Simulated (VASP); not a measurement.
A convergence study with VASP on Ru (hcp): a few settings are varied, all else stays as given below, so the limit is that of these other settings. The cell's lengths are 1 % over those of the tabulated start and one atom is moved, so it is off equilibrium.

```xyz
2
Lattice="1.3685 -2.3704 0.0000 1.3685 2.3704 0.0000 0.0000 0.0000 4.3228" Properties=species:S:1:pos:R:3 pbc="T T T"
Ru     1.3685     0.7901     1.0807
Ru     1.4291    -0.7901     3.2421
```

Method: PBEsol GGA, VASP's PBE PAW potentials (set 64) (plane waves; VASP). The last row used: LREAL = Auto, 600 eV cut-off, 13×13×8 Γ-centred mesh, first-order Methfessel-Paxton smearing of 0.10 eV, potentials Ru_pv.

```tsv
setting	E (eV/atom)	pressure (GPa)	largest force (eV/Å)	plane waves
ENCUT = 300, LREAL = .FALSE., PREC = Normal	-10.1404	-16.54	0.379	341
ENCUT = 400, LREAL = .FALSE., PREC = Normal	-10.1278	-16.56	0.379	537
ENCUT = 500, LREAL = .FALSE., PREC = Normal	-10.1279	-15.76	0.378	727
ENCUT = 600, LREAL = .FALSE., PREC = Normal	-10.1283	-15.81	0.379	965
ENCUT = 500, LREAL = .FALSE., PREC = Accurate	-10.1279	-15.76	0.379	727
ENCUT = 600, LREAL = .FALSE., PREC = Accurate	-10.1283	-15.81	0.379	965
ENCUT = 300, LREAL = Auto, PREC = Normal	-10.1410	-16.51	0.385	341
ENCUT = 400, LREAL = Auto, PREC = Normal	-10.1297	-16.51	0.379	537
ENCUT = 500, LREAL = Auto, PREC = Normal	[?]	[?]	0.378	727
ENCUT = 600, LREAL = Auto, PREC = Normal	-10.1286	[?]	[?]	965
ENCUT = 300, LREAL = Auto, PREC = Accurate	-10.1403	-16.51	0.379	341
ENCUT = 400, LREAL = Auto, PREC = Accurate	-10.1282	-16.57	0.378	537
ENCUT = 500, LREAL = Auto, PREC = Accurate	-10.1286	-15.78	0.378	727
ENCUT = 600, LREAL = Auto, PREC = Accurate	-10.1287	-15.76	0.372	965
```

**Question.** Some entries are withheld; supply them.

**Answer.** 
- ENCUT = 600, LREAL = Auto, PREC = Normal, pressure (GPa): -15.69
- ENCUT = 600, LREAL = Auto, PREC = Normal, largest force (eV/Å): 0.377
- ENCUT = 500, LREAL = Auto, PREC = Normal, E (eV/atom): -10.1290
- ENCUT = 500, LREAL = Auto, PREC = Normal, pressure (GPa): -15.73

Left out are rungs that failed or repeat a setting and relaxations that didn't move; long series are thinned to 24 rows.

The compound is Ru in the hcp structure. The cell was not relaxed at this level, it is distorted from the ideal structure.
